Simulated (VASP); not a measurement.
Calculation: PBE GGA, VASP's PBE PAW potentials (set 64) (plane waves; VASP).

A VASP calculation is set up with these files.

**POSCAR**
```
Ca3AsN
1
    4.7738971481     0.0000000000     0.0000000000
    0.0000000000     4.7738971481     0.0000000000
    0.0000000000     0.0000000000     4.7738971481
Ca As N
3 1 1
Direct
  0.5000000000   0.5000000000   0.0000000000
  0.0000000000   0.5000000000   0.5000000000
  0.5000000000   0.0000000000   0.5000000000
  0.0000000000   0.0000000000   0.0000000000
  0.5000000000   0.5000000000   0.5000000000
```

### KPOINTS
```
Automatic mesh
0
Gamma
4 4 4
0 0 0
```

**INCAR**
```
SYSTEM=Ca3AsN
PREC=Accurate; ENCUT=500; LREAL=.False.
LASPH=.True.
EDIFF=1E-6; NELM=100; ALGO=Normal
LMAXMIX=4
ISMEAR=0; SIGMA=0.05
GGA=PE
LWAVE=.False.; LCHARG=.True.
```

POTCAR, in this order: Ca_sv As N (PBE.64 set). Program: vasp_std.

Output of the run:

**OSZICAR**
```
       N       E                     dE             d eps       ncg     rms          rms(c)
DAV:   1     0.381385300410E+03    0.38139E+03   -0.20134E+04   480   0.156E+03
DAV:   2    -0.737644857255E+00   -0.38212E+03   -0.37811E+03   576   0.449E+02
DAV:   3    -0.274360551683E+02   -0.26698E+02   -0.26659E+02   728   0.971E+01
DAV:   4    -0.290104983249E+02   -0.15744E+01   -0.15734E+01   736   0.221E+01
DAV:   5    -0.290764415278E+02   -0.65943E-01   -0.65941E-01   728   0.408E+00    0.121E+01
DAV:   6    -0.244635754933E+02    0.46129E+01   -0.35658E+01   544   0.203E+01    0.595E+00
DAV:   7    -0.243275456439E+02    0.13603E+00   -0.30841E+00   656   0.794E+00    0.288E+00
DAV:   8    -0.242353749389E+02    0.92171E-01   -0.49859E-01   624   0.440E+00    0.757E-01
DAV:   9    -0.242256682784E+02    0.97067E-02   -0.16296E-01   712   0.168E+00    0.347E-01
DAV:  10    -0.242265793454E+02   -0.91107E-03   -0.22081E-02   640   0.675E-01    0.941E-02
DAV:  11    -0.242266382764E+02   -0.58931E-04   -0.34893E-03   632   0.325E-01    0.551E-02
DAV:  12    -0.242266648464E+02   -0.26570E-04   -0.41505E-04   760   0.993E-02    0.484E-02
DAV:  13    -0.242266596485E+02    0.51979E-05   -0.11759E-03   648   0.121E-01    0.346E-02
DAV:  14    -0.242266267369E+02    0.32912E-04   -0.36673E-04   616   0.664E-02    0.351E-03
DAV:  15    -0.242266273895E+02   -0.65261E-06   -0.15217E-05   560   0.177E-02    0.200E-03
DAV:  16    -0.242266272955E+02    0.94088E-07   -0.49444E-07   464   0.399E-03
   1 F= -.24226627E+02 E0= -.24226627E+02  d E =-.610275E-13
```

File OUTCAR:
```
------------------------ aborting loop because EDIFF is reached ----------------------------------------
  FORCE on cell =-STRESS in cart. coord.  units (eV):
  Direction    XX          YY          ZZ          XY          YZ          ZX
  --------------------------------------------------------------------------------------
  Total       -0.0952045     -0.0952045     -0.0952045     -0.0000000     -0.0000000      0.0000000
  in kB       -1.4020026     -1.4020026     -1.4020026     -0.0000000     -0.0000000      0.0000000
  external PRESSURE =      -1.4020026 kB  Pullay stress =       0.0000000 kB
  volume of cell :      108.80
      direct lattice vectors                 reciprocal lattice vectors
     4.773897148  0.000000000  0.000000000     0.209472464  0.000000000  0.000000000
     0.000000000  4.773897148  0.000000000     0.000000000  0.209472464  0.000000000
     0.000000000  0.000000000  4.773897148     0.000000000  0.000000000  0.209472464
 POSITION                                       TOTAL-FORCE (eV/Angst)
 -----------------------------------------------------------------------------------
      2.38695      2.38695      0.00000         0.000000      0.000000      0.000000
      0.00000      2.38695      2.38695         0.000000      0.000000      0.000000
      2.38695      0.00000      2.38695         0.000000      0.000000      0.000000
      0.00000      0.00000      0.00000         0.000000      0.000000      0.000000
      2.38695      2.38695      2.38695         0.000000      0.000000      0.000000
 -----------------------------------------------------------------------------------
    total drift:                                0.000000      0.000000      0.000000
  FREE ENERGIE OF THE ION-ELECTRON SYSTEM (eV)
  ---------------------------------------------------
  free  energy   TOTEN  =       -24.2266272955 eV

  energy  without entropy=      -24.2266272955  energy(sigma->0) =      -24.22662730
```
(Selected blocks of OUTCAR.)

The structure comes from a computed database's Ca3AsN entry (Pm-3m); how it stands against other phases isn't given here. It was relaxed first.
